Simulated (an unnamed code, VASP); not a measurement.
# MgS: VASP beside the unnamed code, part 2 of 2

Aim: how closely do two programs agree when they are given the same cell, functional and k mesh? The cell is generated by rule, not measured, and may not be a known phase. Of the first pair: The structure shown is the start of the unnamed-code relaxation below; VASP solves that cell, so the two are compared at the walk's first step.

VASP 6.6.1 and the unnamed code.

So far: Starting point; the unnamed code: relaxation, PBE; VASP: single point, PBE, start cell, pair 1.

## (3) VASP: single point, PBE, start cell, pair 1 (continued)

Level of this step: VASP Kohn-Sham DFT of a periodic cell, PBE, VASP PAW PBE potentials, recommended; plane waves and PAW (Mg, S); invented cell (VASP).

Numbers of over 12 decimals in the logs are rounded to 6 here.

From OUTCAR (step 3):

```text
 ion  position               nearest neighbor table
   1  0.000  0.000  0.000-   4 2.40   6 2.55   6 2.55   6 2.55
   2  0.333  0.667  0.333-   5 2.40   4 2.55   4 2.55   4 2.55
   3  0.667  0.333  0.667-   6 2.40   5 2.55   5 2.55   5 2.55
   4  0.000  0.000  0.250-   1 2.40   2 2.55   2 2.55   2 2.55
   5  0.333  0.667  0.583-   2 2.40   3 2.55   3 2.55   3 2.55
   6  0.667  0.333  0.917-   3 2.40   1 2.55   1 2.55   1 2.55

   3 primitive cells build up your supercell.

   3 primitive cells build up your supercell.

----------------------------------------------------------------------------------------

  volume of cell :      48.7941

  direct lattice vectors                    reciprocal lattice vectors
     2.100000000  1.212435566 -3.194024161     0.238095238  0.137464350 -0.104361557
     0.000000000 -2.424871131 -3.194024160     0.000000000 -0.274928700 -0.104361557
    -2.100000000  1.212435565 -3.194024160    -0.238095238  0.137464350 -0.104361557

 Following reciprocal coordinates:
            Coordinates               Weight
  0.000000  0.000000  0.000000      1.000000
  0.166667  0.000000  0.000000      6.000000
  0.333333  0.000000  0.000000      6.000000
  0.500000  0.000000  0.000000      3.000000
  0.166667  0.166667  0.000000      6.000000
  0.333333  0.166667  0.000000     12.000000
  0.333333  0.333333  0.000000      2.000000
  0.000000  0.000000  0.250000      2.000000
  0.166667  0.000000  0.250000      6.000000
  0.000000  0.166667  0.250000      6.000000
[...]
11       0.1069      2.00000
     12       0.2262      2.00000
     13       5.4408      0.00000
     14       6.2860      0.00000
     15       6.4331      0.00000
     16       7.1111      0.00000
     17       7.1280      0.00000
     18       7.4275      0.00000
     19       8.0860      0.00000
     20       8.7994      0.00000
     21       9.2172      0.00000

 k-point    16 :      -0.1667    0.5000    0.2500
  band No.  band energies     occupation
      1      -9.8743      2.00000
      2      -9.7239      2.00000
      3      -9.6819      2.00000
      4      -1.9084      2.00000
      5      -1.7979      2.00000
      6      -1.6238      2.00000
      7      -1.0151      2.00000
      8      -0.6272      2.00000
      9      -0.2360      2.00000
     10      -0.2357      2.00000
     11      -0.0469      2.00000
     12       0.3749      2.00000
     13       5.3565      0.00000
     14       6.2134      0.00000
     15       6.3450      0.00000
     16       6.8014      0.00000
     17       7.3390      0.00000
     18       7.5999      0.00000
     19       8.6468      0.00000
     20       8.6526      0.00000
     21       9.1079      0.00000

 k-point    17 :       0.3333    0.3333    0.2500
  band No.  band energies     occupation
      1      -9.7162      2.00000
      2      -9.7162      2.00000
      3      -9.7162      2.00000
      4      -1.7199      2.00000
      5      -1.7199      2.00000
      6      -1.7199      2.00000
      7      -0.9894      2.00000
      8      -0.9894      2.00000
      9      -0.9894      2.00000
     10       0.0087      2.00000
     11       0.0087      2.00000
     12       0.0087      2.00000
     13       6.2074      0.00000
     14       6.2074      0.00000
     15       6.2074      0.00000
     16       7.5543      0.00000
     17       7.5543      0.00000
     18       7.5543      0.00000
     19       8.9168      0.00000
     20       8.9168      0.00000
     21       8.9168      0.00000

 k-point    18 :       0.0000    0.0000    0.5000
  band No.  band energies     occupation
      1     -10.2621      2.00000
      2     -10.2621      2.00000
      3      -9.7297      2.00000
      4      -2.2204      2.00000
      5      -0.2804      2.00000
      6      -0.2804      2.00000
      7       0.1775      2.00000
      8       0.1775      2.00000
      9       0.4679      2.00000
     10       0.4679      2.00000
     11       0.4679      2.00000
     12       0.4679      2.00000
     13       4.6281      0.00000
     14       4.6281      0.00000
     15       5.2285      0.00000
     16       7.8447      0.00000
     17       7.8447      0.00000
     18       8.4324      0.00000
     19       8.4324      0.00000
     20       8.4325      0.00000
     21       8.4510      0.00000

------------------------ aborting loop because EDIFF is reached ----------------------------------------

  FORCE on cell =-STRESS in cart. coord.  units (eV):
  Direction    XX          YY          ZZ          XY          YZ          ZX
  --------------------------------------------------------------------------------------
  augment   -51.01147   -51.01145   -51.30059     0.00002     0.00000    -0.00000
  -------------------------------------------------------------------------------------
  Total       -4.2345219     -4.2345219      1.7529537      0.0000000     -0.0000000      0.0000000
  in kB      -46.3474988    -46.3474988     19.1863504      0.0000000     -0.0000000      0.0000000
  external PRESSURE =     -24.5028824 kB  Pullay stress =       0.0000000 kB

 VOLUME and BASIS-vectors are now :
 -----------------------------------------------------------------------------
  energy-cutoff  :      520.00
  volume of cell :      146.38
      direct lattice vectors                 reciprocal lattice vectors
     4.200000000  0.000000000  0.000000000     0.238095238  0.137464350  0.000000000
    -2.100000000  3.637306696  0.000000000     0.000000000  0.274928700  0.000000000
     0.000000000  0.000000000  9.582072482     0.000000000  0.000000000  0.104361557

 POSITION                                       TOTAL-FORCE (eV/Angst)
 -----------------------------------------------------------------------------------
      0.00000      0.00000      0.00000        -0.000000      0.000000     -0.444020
     -0.00000      2.42487      3.19402         0.000000     -0.000000     -0.444020
      2.10000      1.21244      6.38805         0.000000     -0.000000     -0.444020
      0.00000      0.00000      2.39552        -0.000000      0.000000      0.444020
     -0.00000      2.42487      5.58954        -0.000000      0.000000      0.444020
      2.10000      1.21244      8.78357        -0.000000      0.000000      0.444020
 -----------------------------------------------------------------------------------
    total drift:                                0.000000     -0.000000     -0.000400

  FREE ENERGIE OF THE ION-ELECTRON SYSTEM (eV)
  ---------------------------------------------------
  free  energy   TOTEN  =       -25.2083079695 eV

  energy  without entropy=      -25.2083079695  energy(sigma->0) =      -25.20830797

[... 6 further parts left out ...]
```

The run ends at a pressure of -2.45 GPa, with forces up to 0.44 eV/Å.

## (4) Differences

Known differences besides the potentials themselves: fixed occupations in the unnamed code, narrow Gaussian smearing in VASP; the data sets hold 48 valence electrons in the unnamed code (on its default PAW (the set named soft_2) files) and 24 in VASP; the cutoff is 420 eV in the unnamed code and 520 eV in VASP. Total energies have different zeros and are not compared.

Forces (eV/Å; atoms numbered as in POSCAR):

| atom | unnamed code x, y, z | VASP x, y, z |
| --- | --- | --- |
| Mg1 | 0.000, 0.000, -0.445 | 0.000, 0.000, -0.444 |
| Mg2 | 0.000, 0.000, -0.445 | 0.000, 0.000, -0.444 |
| Mg3 | 0.000, 0.000, -0.445 | 0.000, 0.000, -0.444 |
| S4 | 0.000, 0.000, 0.445 | 0.000, 0.000, 0.444 |
| S5 | 0.000, 0.000, 0.445 | 0.000, 0.000, 0.444 |
| S6 | 0.000, 0.000, 0.445 | 0.000, 0.000, 0.444 |

The forces differ by 0.8 meV/Å r.m.s., which is 0.3 % of the r.m.s. force of 0.256 eV/Å (both taken over all components).

## (5) the unnamed code: relaxation, PBE

This run makes the geometry at which the two programs are then compared. The cell compared in this pair holds 146.11 Å³, against 146.38 Å³ for the pair before.

The structure compared here is the end of the unnamed-code relaxation.

This is the run of step 2 again, met here at its other cell.

## (6) VASP: single point, PBE, cell relaxed in part, pair 2

The same cell, functional and mesh now go to VASP, with its own data sets.

INCAR

```
SYSTEM = MgS
ALGO = Normal ; EDIFF = 1E-7
ENCUT = 520 ; GGA = PE
ISIF = 2 ; ISMEAR = 0
LASPH = .TRUE. ; LCHARG = .FALSE.
LREAL = .FALSE. ; LWAVE = .FALSE.
NBANDS = 21 ; NELM = 60
PREC = Accurate ; SIGMA = 0.01
```

POSCAR

```
MgS
1.0
    4.2000000000      0.0000000000      0.0000000000
   -2.1000000000      3.6373066959      0.0000000000
    0.0000000000      0.0000000000      9.5644293431
Mg S
3 3
Direct
    0.0000000000      0.0000000000     -0.0042925565
    0.3333333333      0.6666666667      0.3290407768
    0.6666666667      0.3333333333      0.6623741102
    0.0000000000      0.0000000000      0.2542925565
    0.3333333333      0.6666666667      0.5876258898
    0.6666666667      0.3333333333      0.9209592232
```

KPOINTS

```
k-points
0
G
  6 6 4
  0 0 0
```

The projector-augmented-wave data sets are Mg and S (PBE family, release 64).

Run with:

```console
mpirun -np 1 vasp_std > vasp.out
```

Log:

```text
[... set-up lines as in an earlier step ...]
 entering main loop
N       E                     dE             d eps       ncg     rms          rms(c)
DAV:   1     0.101932700784E+03    0.10193E+03   -0.92265E+03  1008   0.918E+02
DAV:   2    -0.160660296938E+02   -0.11800E+03   -0.11298E+03  1309   0.152E+02
DAV:   3    -0.267374715426E+02   -0.10671E+02   -0.10634E+02  1231   0.503E+01
DAV:   4    -0.268952062337E+02   -0.15773E+00   -0.15765E+00  1335   0.749E+00
[...]
DAV:  13    -0.252583184196E+02   -0.66843E-05   -0.11441E-05  1159   0.158E-02    0.140E-02
DAV:  14    -0.252583178586E+02    0.56101E-06   -0.12934E-06  1390   0.495E-03    0.522E-03
DAV:  15    -0.252583178868E+02   -0.28176E-07   -0.76150E-08   966   0.136E-03
   1 F= -.25258318E+02 E0= -.25258318E+02  d E =-.118801E-17
```

OUTCAR, selected parts (step 6):

```text
 POSITION                                       TOTAL-FORCE (eV/Angst)
 -----------------------------------------------------------------------------------
      0.00000      0.00000      9.52337        -0.000000      0.000000      0.002289
     -0.00000      2.42487      3.14709         0.000000      0.000000      0.002289
      2.10000      1.21244      6.33523        -0.000000      0.000000      0.002289
      0.00000      0.00000      2.43216         0.000000     -0.000000     -0.002289
     -0.00000      2.42487      5.62031         0.000000     -0.000000     -0.002289
      2.10000      1.21244      8.80845         0.000000     -0.000000     -0.002289
 -----------------------------------------------------------------------------------
    total drift:                                0.000001     -0.000000     -0.000687

  FREE ENERGIE OF THE ION-ELECTRON SYSTEM (eV)
  ---------------------------------------------------
  free  energy   TOTEN  =       -25.2583178868 eV

  energy  without entropy=      -25.2583178868  energy(sigma->0) =      -25.25831789
```

The run ends at a pressure of -2.82 GPa, with forces up to 0.0023 eV/Å.

## (7) Side by side

What differs besides the data sets and the points named for the pairs above, as far as they apply: the data sets hold 48 valence electrons in the unnamed code (on its default PAW (the set named soft_2) files) and 24 in VASP; the unnamed code's pressure holds a Pulay correction, VASP's none. Total energies have different zeros and are not compared.

The two programs side by side:

| quantity | unnamed code | VASP | difference |
| --- | --- | --- | --- |
| pressure (GPa) | -2.67 | -2.82 | +0.15 |
| gap on the k mesh (eV) | 2.833 | 2.823 | +0.010 |

A gap on the mesh is an upper bound, since the band edges may lie between its points.

## (8) Results

```yaml
r_m_s_force_difference_single_point_pbe_start_cell_pair_1: 0.32 % of the r.m.s. force
difference_in_gap_on_the_k_mesh_single_point_pbe_cell_relaxed_in_part_pair_2: 0.010 eV
```

The difference in gap on the k mesh is 0.010 eV (single point, PBE, cell relaxed in part, pair 2), within the 0.08 eV picked in this series as the mark of a large difference. The data sets hold unlike numbers of valence electrons (48 in the unnamed code and 24 in VASP), so part of the differences may come from the potentials. How closely two codes agree says nothing of how well the functional describes the real material.

[Lines on the potential files, build, host, timing and source positions are cut from VASP's logs without a mark.]

[Logs are printed without paths, hosts, clocks, repeated set-up lines and the standing remarks that a program may print on its own settings, such as how far it seeks lower states.]

[Hosts, paths, dates, database ids (printed as entryN), source tags and the programs' standing remarks are cut or masked in the printed files.]

[VASP runs that did not converge can be left out without a line of their own.]
